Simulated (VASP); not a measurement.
A VASP calculation is set up with these files.

POSCAR:
```
MnO
1
    4.5288000000     2.2644000000     2.2644000000
    2.2644000000     4.5288000000     2.2644000000
    2.2644000000     2.2644000000     4.5288000000
Mn O
2 2
Direct
  0.0000000000   0.0000000000   0.0000000000
  0.5000000000   0.5000000000   0.5000000000
  0.2500000000   0.2500000000   0.2500000000
  0.7500000000   0.7500000000   0.7500000000
```

File KPOINTS:
```
Automatic mesh
0
Monkhorst-Pack
6 5 3
0 0 0
```

INCAR:
```
SYSTEM = MnO
PREC = Accurate
ENCUT = 520
EDIFF = 1E-6
NELM = 100
ALGO = Normal
LREAL = .FALSE.
LASPH = .TRUE.
ISMEAR = 0
SIGMA = 0.05
GGA = PE
LMAXMIX = 4
ISPIN = 2
MAGMOM = 5.0 -5.0 0.0 0.0
LORBIT = 10
LWAVE = .FALSE.
LCHARG = .FALSE.
ISIF = 2
```

POTCAR, in this order: Mn_pv O (PBE.64 set). Program: vasp_std.

The run wrote:

File standard output:
```
 POSCAR found type information on POSCAR MnO
 POSCAR found :  2 types and       4 ions
 Reading from existing POTCAR
 Reading from existing POTCAR
 LDA part: xc-table for (Slater+PW92), standard interpolation

 -----------------------------------------------------------------------------
|                                                                             |
|           W    W    AA    RRRRR   N    N  II  N    N   GGGG   !!!           |
|           W    W   A  A   R    R  NN   N  II  NN   N  G    G  !!!           |
|           W    W  A    A  R    R  N N  N  II  N N  N  G       !!!           |
|           W WW W  AAAAAA  RRRRR   N  N N  II  N  N N  G  GGG   !            |
|           WW  WW  A    A  R   R   N   NN  II  N   NN  G    G                |
|           W    W  A    A  R    R  N    N  II  N    N   GGGG   !!!           |
|                                                                             |
|     Your reciprocal lattice and k-lattice belong to different lattice       |
|     classes:                                                                |
|                                                                             |
|        The reciprocal lattice is rhombohedral (trigonal),                   |
|        whereas your k-lattice is base-centered monoclinic.                  |
|                                                                             |
|     Results are often still useful ...                                      |
|                                                                             |
 -----------------------------------------------------------------------------

 POSCAR, INCAR and KPOINTS ok, starting setup
 WAVECAR not read
 entering main loop
       N       E                     dE             d eps       ncg     rms          rms(c)
DAV:   1     0.447468560250E+03    0.44747E+03   -0.22475E+04  4196   0.200E+03
DAV:   2     0.140703275589E+02   -0.43340E+03   -0.42558E+03  4225   0.550E+02
DAV:   3    -0.364870304790E+02   -0.50557E+02   -0.49718E+02  5766   0.174E+02
DAV:   4    -0.378835615674E+02   -0.13965E+01   -0.13552E+01  4673   0.292E+01
DAV:   5    -0.379067063058E+02   -0.23145E-01   -0.23139E-01  4975   0.432E+00    0.187E+01
DAV:   6    -0.330858215090E+02    0.48209E+01   -0.47717E+01  5580   0.547E+01    0.156E+01
DAV:   7    -0.330709288690E+02    0.14893E-01   -0.43653E+00  4740   0.235E+01    0.983E+00
DAV:   8    -0.330671826591E+02    0.37462E-02   -0.12330E+00  5106   0.774E+00    0.545E+00
DAV:   9    -0.330411643972E+02    0.26018E-01   -0.11040E-01  5713   0.444E+00    0.106E+00
DAV:  10    -0.330458289280E+02   -0.46645E-02   -0.38463E-02  4980   0.131E+00    0.443E-01
DAV:  11    -0.330455950121E+02    0.23392E-03   -0.54470E-03  4944   0.519E-01    0.111E-01
DAV:  12    -0.330458052906E+02   -0.21028E-03   -0.14837E-04  4553   0.112E-01    0.403E-02
DAV:  13    -0.330458301178E+02   -0.24827E-04   -0.32030E-05  4679   0.557E-02    0.155E-02
DAV:  14    -0.330458339975E+02   -0.38796E-05   -0.52748E-06  4204   0.249E-02    0.759E-03
DAV:  15    -0.330458341075E+02   -0.11001E-06   -0.11740E-06  2602   0.872E-03
   1 F= -.33045834E+02 E0= -.33045834E+02  d E =-.282180E-20  mag=     0.0000
```

OUTCAR:
```
------------------------ aborting loop because EDIFF is reached ----------------------------------------
  FORCE on cell =-STRESS in cart. coord.  units (eV):
  Direction    XX          YY          ZZ          XY          YZ          ZX
  --------------------------------------------------------------------------------------
  Total       -2.2558398     -2.2558398     -2.2558398     -0.4026919     -0.4026919     -0.4026919
  in kB      -77.8214669    -77.8214669    -77.8214669    -13.8919776    -13.8919776    -13.8919776
  external PRESSURE =     -77.8214669 kB  Pullay stress =       0.0000000 kB
  volume of cell :       46.44
      direct lattice vectors                 reciprocal lattice vectors
     4.528800000  2.264400000  2.264400000     0.331213567 -0.110404522 -0.110404522
     2.264400000  4.528800000  2.264400000    -0.110404522  0.331213567 -0.110404522
     2.264400000  2.264400000  4.528800000    -0.110404522 -0.110404522  0.331213567
 POSITION                                       TOTAL-FORCE (eV/Angst)
 -----------------------------------------------------------------------------------
      0.00000      0.00000      0.00000        -0.000000      0.000000     -0.000000
      4.52880      4.52880      4.52880        -0.000000      0.000000     -0.000000
      2.26440      2.26440      2.26440        -0.000000     -0.000000      0.000000
      6.79320      6.79320      6.79320         0.000000      0.000000     -0.000000
 -----------------------------------------------------------------------------------
    total drift:                                0.000000     -0.000000     -0.000000
  FREE ENERGIE OF THE ION-ELECTRON SYSTEM (eV)
  ---------------------------------------------------
  free  energy   TOTEN  =       -33.0458341075 eV

  energy  without entropy=      -33.0458341075  energy(sigma->0) =      -33.04583411

 total charge

# of ion       s       p       d       tot
------------------------------------------
    1        0.191   6.157   4.954  11.302
    2        0.191   6.157   4.954  11.302
    3        1.561   3.392   0.000   4.953
    4        1.561   3.392   0.000   4.953
--------------------------------------------------
tot          3.503  19.097   9.908  32.509

 magnetization (x)

# of ion       s       p       d       tot
------------------------------------------
    1        0.017   0.016   4.336   4.368
    2       -0.017  -0.016  -4.336  -4.368
    3        0.000   0.000   0.000   0.000
    4        0.000   0.000   0.000   0.000
--------------------------------------------------
tot          0.000   0.000   0.000   0.000
```
(Selected blocks of OUTCAR.)

Question: Read input and log: which fault does this run have?
A. the mesh has unequal divisions along equivalent axes and breaks the lattice's symmetry
B. the tetrahedron method needs a mesh, and KPOINTS holds a single point
C. NBANDS is too small to hold all electrons
D. ICHARG = 11 asks for a fixed density, but there is no CHGCAR

Answer: A, the mesh has unequal divisions along equivalent axes and breaks the lattice's symmetry. The run ends without an error. Against the sound run, the energy per atom (σ→0) decreases by 0.001 eV/atom; the pressure falls by 0.02 GPa; the band gap, read from the mesh points alone, goes up by 0.48 eV. This rise is a sampling artefact: the faulty mesh misses Γ, where the sound run finds the conduction band minimum.

To mend it, correct KPOINTS.
File KPOINTS:
```
Automatic mesh
0
Gamma
6 6 6
0 0 0
```
The mended run (PBE GGA, plane waves, VASP's PBE PAW potentials (set 64)) converges, and its OSZICAR ends with
```
   1 F= -.33043738E+02 E0= -.33043738E+02  d E =-.473938E-26  mag=     0.0000
```

The compound is MnO in the rock salt, AFM-II order structure. The cell was not relaxed at this level.
